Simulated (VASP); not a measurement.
Level of theory: PBE GGA, VASP's PBE PAW potentials (set 64) (plane waves; VASP).

A VASP calculation is set up with these files.

KPOINTS:
```
Automatic
0
gamma
  1 1 1
```

### INCAR
```
# general
SYSTEM      = Si
PREC        = Normal
ENCUT       = 300
LREAL       = Auto
ISYM        = 0

# electronic loop
EDIFF       = 1E-5   # SCF stop (eV)
NELM        = 100
NELMIN      = 4
ALGO        = Fast   # Davidson, then RMM-DIIS

# smearing
ISMEAR      = -1
SIGMA       = 0.0431   # width (eV)

# functional
GGA         = PE

# ions
IBRION      = 0   # molecular dynamics
NSW         = 50
ISIF        = 2   # forces and stress, cell fixed
POTIM       = 1.5   # step
TEBEG       = 500
TEEND       = 500
MDALGO      = 2
SMASS       = 1
RANDOM_SEED = 419322 0 0

# output
LWAVE       = .FALSE.
LCHARG      = .FALSE.
```

### POSCAR
```
Si
1.0
  0.0000000000   5.4310000000   5.4310000000
  5.4310000000   0.0000000000   5.4310000000
  5.4310000000   5.4310000000   0.0000000000
Si
16
Cart
  0.0000000000   0.0000000000   0.0000000000
  2.7155000000   2.7155000000   0.0000000000
  2.7155000000   0.0000000000   2.7155000000
  5.4310000000   2.7155000000   2.7155000000
  0.0000000000   2.7155000000   2.7155000000
  2.7155000000   5.4310000000   2.7155000000
  2.7155000000   2.7155000000   5.4310000000
  5.4310000000   5.4310000000   5.4310000000
  1.3577500000   1.3577500000   1.3577500000
  4.0732500000   4.0732500000   1.3577500000
  4.0732500000   1.3577500000   4.0732500000
  6.7887500000   4.0732500000   4.0732500000
  1.3577500000   4.0732500000   4.0732500000
  4.0732500000   6.7887500000   4.0732500000
  4.0732500000   4.0732500000   6.7887500000
  6.7887500000   6.7887500000   6.7887500000
```

POTCAR, in this order: Si (PBE.64 set). Program: vasp_gam.

Output

### OUTCAR
```
 ion  position               nearest neighbor table
   1  0.000  0.000  0.000-   9 2.35  10 2.35  11 2.35  13 2.35
   2  0.000  0.000  0.500-   9 2.35  10 2.35  12 2.35  14 2.35
   3  0.000  0.500  0.000-   9 2.35  11 2.35  12 2.35  15 2.35
   4  0.000  0.500  0.500-  10 2.35  11 2.35  12 2.35  16 2.35
   5  0.500  0.000  0.000-   9 2.35  13 2.35  14 2.35  15 2.35
   6  0.500  0.000  0.500-  10 2.35  13 2.35  14 2.35  16 2.35
   7  0.500  0.500  0.000-  11 2.35  13 2.35  15 2.35  16 2.35
   8  0.500  0.500  0.500-  12 2.35  14 2.35  15 2.35  16 2.35
   9  0.125  0.125  0.125-   1 2.35   2 2.35   3 2.35   5 2.35
  10  0.125  0.125  0.625-   1 2.35   2 2.35   4 2.35   6 2.35
  11  0.125  0.625  0.125-   1 2.35   3 2.35   4 2.35   7 2.35
  12  0.125  0.625  0.625-   2 2.35   3 2.35   4 2.35   8 2.35
  13  0.625  0.125  0.125-   1 2.35   5 2.35   6 2.35   7 2.35
  14  0.625  0.125  0.625-   2 2.35   5 2.35   6 2.35   8 2.35
  15  0.625  0.625  0.125-   3 2.35   5 2.35   7 2.35   8 2.35
  16  0.625  0.625  0.625-   4 2.35   6 2.35   7 2.35   8 2.35
 Subroutine IBZKPT returns following result:
 Found      1 irreducible k-points:

 Following reciprocal coordinates:
            Coordinates               Weight
  0.000000  0.000000  0.000000      1.000000
   k-points           NKPTS =      1   k-points in BZ     NKDIM =      1   number of bands    NBANDS=     41
   number of dos      NEDOS =    301   number of ions     NIONS =     16
...
```

File OSZICAR:
```
...
       N       E                     dE             d eps       ncg     rms          rms(c)
DAV:   1    -0.661715681912E+02    0.31191E-01   -0.37163E-04    99   0.614E-01    0.892E-03
RMM:   2    -0.661715795589E+02   -0.11368E-04   -0.12073E-04    81   0.298E-02    0.403E-03
RMM:   3    -0.661715807717E+02   -0.12128E-05   -0.14512E-05    47   0.128E-02    0.338E-03
RMM:   4    -0.661715810774E+02   -0.30567E-06   -0.46325E-06    43   0.650E-03
     36 T=   532. E= -.65329317E+02 F= -.66171581E+02 E0= -.66168269E+02  EK= 0.10321E+01 SP= -.22E+00 SK= 0.30E-01
       N       E                     dE             d eps       ncg     rms          rms(c)
DAV:   1    -0.661342011923E+02    0.37380E-01   -0.34591E-04    91   0.598E-01    0.979E-03
RMM:   2    -0.661342126672E+02   -0.11475E-04   -0.12613E-04    78   0.297E-02    0.437E-03
RMM:   3    -0.661342148441E+02   -0.21769E-05   -0.25972E-05    50   0.132E-02    0.382E-03
RMM:   4    -0.661342150864E+02   -0.24226E-06   -0.51944E-06    41   0.636E-03
     37 T=   518. E= -.65329278E+02 F= -.66134215E+02 E0= -.66130950E+02  EK= 0.10044E+01 SP= -.23E+00 SK= 0.30E-01
       N       E                     dE             d eps       ncg     rms          rms(c)
DAV:   1    -0.660909586278E+02    0.43256E-01   -0.70424E-04   131   0.586E-01    0.825E-03
RMM:   2    -0.660909668771E+02   -0.82493E-05   -0.88317E-05    69   0.301E-02    0.354E-03
RMM:   3    -0.660909679707E+02   -0.10937E-05   -0.12457E-05    47   0.122E-02    0.369E-03
RMM:   4    -0.660909681101E+02   -0.13931E-06   -0.30901E-06    39   0.584E-03
     38 T=   501. E= -.65329217E+02 F= -.66090968E+02 E0= -.66087711E+02  EK= 0.97053E+00 SP= -.24E+00 SK= 0.30E-01
       N       E                     dE             d eps       ncg     rms          rms(c)
DAV:   1    -0.660424111428E+02    0.48557E-01   -0.69866E-04   139   0.561E-01    0.104E-02
RMM:   2    -0.660424207265E+02   -0.95837E-05   -0.10235E-04    78   0.353E-02    0.324E-03
RMM:   3    -0.660424221345E+02   -0.14080E-05   -0.15672E-05    49   0.144E-02    0.338E-03
RMM:   4    -0.660424224287E+02   -0.29419E-06   -0.39567E-06    42   0.670E-03
     39 T=   480. E= -.65329151E+02 F= -.66042422E+02 E0= -.66039128E+02  EK= 0.93098E+00 SP= -.25E+00 SK= 0.30E-01
       N       E                     dE             d eps       ncg     rms          rms(c)
DAV:   1    -0.659895112973E+02    0.52911E-01   -0.41317E-04    91   0.539E-01    0.102E-02
RMM:   2    -0.659895271036E+02   -0.15806E-04   -0.16714E-04    81   0.311E-02    0.566E-03
RMM:   3    -0.659895294253E+02   -0.23217E-05   -0.27398E-05    51   0.136E-02    0.450E-03
RMM:   4    -0.659895295895E+02   -0.16421E-06   -0.44464E-06    43   0.619E-03
     40 T=   457. E= -.65329101E+02 F= -.65989530E+02 E0= -.65986151E+02  EK= 0.88672E+00 SP= -.26E+00 SK= 0.30E-01
       N       E                     dE             d eps       ncg     rms          rms(c)
DAV:   1    -0.659336321360E+02    0.55897E-01   -0.67668E-04   131   0.517E-01    0.839E-03
RMM:   2    -0.659336396408E+02   -0.75048E-05   -0.79947E-05    76   0.352E-02    0.464E-03
RMM:   3    -0.659336404108E+02   -0.77003E-06   -0.10525E-05    49   0.136E-02    0.516E-03
RMM:   4    -0.659336404437E+02   -0.32886E-07   -0.23667E-06    43   0.612E-03
     41 T=   433. E= -.65329028E+02 F= -.65933640E+02 E0= -.65930136E+02  EK= 0.83916E+00 SP= -.27E+00 SK= 0.31E-01
       N       E                     dE             d eps       ncg     rms          rms(c)
DAV:   1    -0.658765330633E+02    0.57107E-01   -0.85388E-04   140   0.501E-01    0.138E-02
RMM:   2    -0.658765430743E+02   -0.10011E-04   -0.10517E-04    78   0.388E-02    0.311E-03
RMM:   3    -0.658765442670E+02   -0.11927E-05   -0.15398E-05    47   0.152E-02    0.301E-03
RMM:   4    -0.658765444756E+02   -0.20861E-06   -0.38628E-06    42   0.686E-03
     42 T=   408. E= -.65328860E+02 F= -.65876544E+02 E0= -.65872878E+02  EK= 0.79018E+00 SP= -.28E+00 SK= 0.33E-01
       N       E                     dE             d eps       ncg     rms          rms(c)
DAV:   1    -0.658206516269E+02    0.55893E-01   -0.10972E-03   140   0.475E-01    0.929E-03
RMM:   2    -0.658206616445E+02   -0.10018E-04   -0.10659E-04    75   0.396E-02    0.501E-03
RMM:   3    -0.658206625863E+02   -0.94180E-06   -0.13523E-05    46   0.151E-02    0.578E-03
RMM:   4    -0.658206626406E+02   -0.54283E-07   -0.32776E-06    41   0.676E-03
     43 T=   383. E= -.65328666E+02 F= -.65820663E+02 E0= -.65816810E+02  EK= 0.74216E+00 SP= -.29E+00 SK= 0.35E-01
       N       E                     dE             d eps       ncg     rms          rms(c)
DAV:   1    -0.657686675313E+02    0.51995E-01   -0.11654E-03   155   0.455E-01    0.122E-02
RMM:   2    -0.657686804138E+02   -0.12883E-04   -0.13857E-04    77   0.418E-02    0.406E-03
RMM:   3    -0.657686818848E+02   -0.14710E-05   -0.17652E-05    46   0.162E-02    0.411E-03
RMM:   4    -0.657686820801E+02   -0.19531E-06   -0.42383E-06    41   0.712E-03
     44 T=   360. E= -.65328459E+02 F= -.65768682E+02 E0= -.65764635E+02  EK= 0.69783E+00 SP= -.30E+00 SK= 0.38E-01
       N       E                     dE             d eps       ncg     rms          rms(c)
DAV:   1    -0.657232240503E+02    0.45458E-01   -0.46147E-04   122   0.437E-01    0.933E-03
RMM:   2    -0.657232331126E+02   -0.90622E-05   -0.96541E-05    76   0.351E-02    0.476E-03
RMM:   3    -0.657232339400E+02   -0.82741E-06   -0.12070E-05    46   0.137E-02    0.538E-03
RMM:   4    -0.657232339151E+02    0.24862E-07   -0.26521E-06    40   0.604E-03
     45 T=   340. E= -.65328256E+02 F= -.65723234E+02 E0= -.65719002E+02  EK= 0.65987E+00 SP= -.31E+00 SK= 0.41E-01
       N       E                     dE             d eps       ncg     rms          rms(c)
DAV:   1    -0.656867890582E+02    0.36445E-01   -0.71183E-04   140   0.424E-01    0.917E-03
RMM:   2    -0.656867980187E+02   -0.89605E-05   -0.93319E-05    71   0.346E-02    0.370E-03
RMM:   3    -0.656867989533E+02   -0.93461E-06   -0.12060E-05    46   0.132E-02    0.402E-03
RMM:   4    -0.656867989481E+02    0.52332E-08   -0.26156E-06    39   0.596E-03
     46 T=   325. E= -.65328121E+02 F= -.65686799E+02 E0= -.65682412E+02  EK= 0.63078E+00 SP= -.32E+00 SK= 0.44E-01
       N       E                     dE             d eps       ncg     rms          rms(c)
DAV:   1    -0.656612091761E+02    0.25590E-01   -0.16071E-04    43   0.420E-01    0.749E-03
RMM:   2    -0.656612145642E+02   -0.53880E-05   -0.58524E-05    70   0.252E-02    0.346E-03
RMM:   3    -0.656612150589E+02   -0.49470E-06   -0.86971E-06    47   0.108E-02    0.389E-03
RMM:   4    -0.656612148335E+02    0.22538E-06   -0.21859E-06    43   0.534E-03
     47 T=   316. E= -.65328033E+02 F= -.65661215E+02 E0= -.65656724E+02  EK= 0.61253E+00 SP= -.33E+00 SK= 0.48E-01
       N       E                     dE             d eps       ncg     rms          rms(c)
DAV:   1    -0.656473818806E+02    0.13833E-01   -0.15330E-04    68   0.427E-01    0.637E-03
RMM:   2    -0.656473867089E+02   -0.48284E-05   -0.54702E-05    70   0.232E-02    0.325E-03
RMM:   3    -0.656473872685E+02   -0.55959E-06   -0.82707E-06    43   0.102E-02    0.364E-03
RMM:   4    -0.656473871379E+02    0.13064E-06   -0.18882E-06    36   0.494E-03
     48 T=   313. E= -.65327973E+02 F= -.65647387E+02 E0= -.65642863E+02  EK= 0.60619E+00 SP= -.34E+00 SK= 0.53E-01
       N       E                     dE             d eps       ncg     rms          rms(c)
DAV:   1    -0.656452980053E+02    0.20893E-02   -0.14270E-04    68   0.441E-01    0.674E-03
RMM:   2    -0.656453039951E+02   -0.59898E-05   -0.69972E-05    71   0.243E-02    0.336E-03
RMM:   3    -0.656453045551E+02   -0.55996E-06   -0.97358E-06    43   0.106E-02    0.364E-03
RMM:   4    -0.656453044064E+02    0.14874E-06   -0.23700E-06    36   0.511E-03
     49 T=   316. E= -.65327999E+02 F= -.65645304E+02 E0= -.65640830E+02  EK= 0.61182E+00 SP= -.35E+00 SK= 0.57E-01
       N       E                     dE             d eps       ncg     rms          rms(c)
DAV:   1    -0.656538577138E+02   -0.85532E-02   -0.13094E-04    44   0.464E-01    0.726E-03
RMM:   2    -0.656538663063E+02   -0.85925E-05   -0.10917E-04    77   0.279E-02    0.414E-03
RMM:   3    -0.656538672966E+02   -0.99031E-06   -0.15962E-05    48   0.122E-02    0.416E-03
RMM:   4    -0.656538671123E+02    0.18437E-06   -0.36684E-06    35   0.559E-03
     50 T=   324. E= -.65328105E+02 F= -.65653867E+02 E0= -.65649538E+02  EK= 0.62849E+00 SP= -.36E+00 SK= 0.62E-01
```

**OUTCAR**
```
------------------------ aborting loop because EDIFF is reached ----------------------------------------
  FORCE on cell =-STRESS in cart. coord.  units (eV):
  Direction    XX          YY          ZZ          XY          YZ          ZX
  --------------------------------------------------------------------------------------
  Total        3.0766465      7.6762491      3.5909649      1.3594482      0.5416394      0.6908233
  in kB       15.3857536     38.3875360     17.9577673      6.7983549      2.7086409      3.4546828
  external PRESSURE =      23.9103523 kB  Pullay stress =       0.0000000 kB
  kinetic pressure (ideal gas correction) =      2.07 kB
  total pressure  =     25.98 kB
  Total+kin.    17.329      40.018      20.582       6.848       3.101       3.435
  volume of cell :      320.38
      direct lattice vectors                 reciprocal lattice vectors
     0.000000000  5.431000000  5.431000000    -0.092064077  0.092064077  0.092064077
     5.431000000  0.000000000  5.431000000     0.092064077 -0.092064077  0.092064077
     5.431000000  5.431000000  0.000000000     0.092064077  0.092064077 -0.092064077
 POSITION                                       TOTAL-FORCE (eV/Angst)
 -----------------------------------------------------------------------------------
      5.43607      0.11625      5.49257        -1.254509     -1.285138     -1.149367
      8.21466      3.10158      5.30924         0.002022     -0.806576      0.241685
      2.71748      5.57725      7.96414         0.364203     -0.927488      0.208737
      5.24494      7.66596      8.23034         0.265125      0.658657     -0.653030
      5.37232      7.80608      2.70086        -0.115737      0.520261     -0.304103
      2.79642      5.44499      2.79742         0.140853     -0.594100      0.003172
      2.59871      3.06558      5.51161        -0.604004     -0.248519      0.661141
      5.70233      5.29793      5.43925        -0.359503      0.243611     -0.431799
      1.44745      1.37663      1.05709         1.270130      1.955737      1.320430
      4.36199      4.10082      1.49703        -0.915408     -0.352967      0.474937
      3.71402      1.27936      4.38416        -0.020072      0.263536     -0.314652
      6.66170      4.03302      3.69603         0.410953      0.050358      0.222605
      1.10018      4.18169      3.92499         0.554778     -0.247702     -0.389092
      4.02318      6.66728      4.39221         0.442288      0.596802     -0.355052
      4.29080      4.15960      6.84567        -0.488119     -0.571141      0.304601
      6.92075      6.72898      6.79140         0.305461      0.737434      0.155080
 -----------------------------------------------------------------------------------
    total drift:                               -0.001538     -0.007233     -0.004708
  FREE ENERGIE OF THE ION-ELECTRON SYSTEM (eV)
  ---------------------------------------------------
  free  energy   TOTEN  =       -65.6538671123 eV

  energy  without entropy=      -65.6452083537  energy(sigma->0) =      -65.64953773
  ENERGY OF THE ELECTRON-ION-THERMOSTAT SYSTEM (eV)
  ---------------------------------------------------
% ion-electron   TOTEN  =       -65.653867  see above
  kinetic energy EKIN   =         0.628490
  kin. lattice  EKIN_LAT=         0.000000  (temperature  324.15 K)
  nose potential ES     =        -0.364730
  nose kinetic   EPS    =         0.062002
  ---------------------------------------------------
  total energy   ETOTAL =       -65.328105 eV
```
(Selected blocks of OUTCAR.)

**CONTCAR**
```
Si
   1.00000000000000
     0.0000000000000000    5.4310000000000000    5.4310000000000000
     5.4310000000000000    0.0000000000000000    5.4310000000000000
     5.4310000000000000    5.4310000000000000    0.0000000000000000
  Si
    16
Direct
     0.0159040069024215   -0.0045680710993703    0.0055018115059099
     0.0180594445592136   -0.0404789231389818    0.5530284078628976
    -0.0035076511498867    0.4699291678921322    0.0304355679926829
    -0.0193921851334667    0.5348297029323344    0.4309107185911427
     0.4727148719082814    0.0245903269310057   -0.0353956645236317
     0.5013795750853580    0.0137034024133597    0.5011960809627981
     0.5504020977030172    0.4644399876645239    0.0140565898198503
     0.4635294651823769    0.5379893301814705    0.5119694157294042
     0.0908001828797670    0.1038400015718587    0.1626758682553944
     0.1137786821669907    0.1618669106082867    0.6412983520055423
     0.1794787398283768    0.6277680584474665    0.0560876223549977
     0.0982641433917351    0.5822790692029799    0.6443282556910033
     0.6450471631554496    0.0776545038829276    0.1249195656607189
     0.6477912894587580    0.1609385758916035    0.5798422310124476
     0.6181616810016238    0.6423188484259289    0.1477386251440660
     0.6075884930599836    0.6428991081924741    0.6314065519347760
```

The cell is a supercell, built from Si (diamond). Its lattice is the typed one, not relaxed at this level. Γ alone is too coarse a mesh for 16 atoms of silicon, so the energies, forces and above all the pressure are not converged in k-points, and 50 steps are too few for thermal averages.
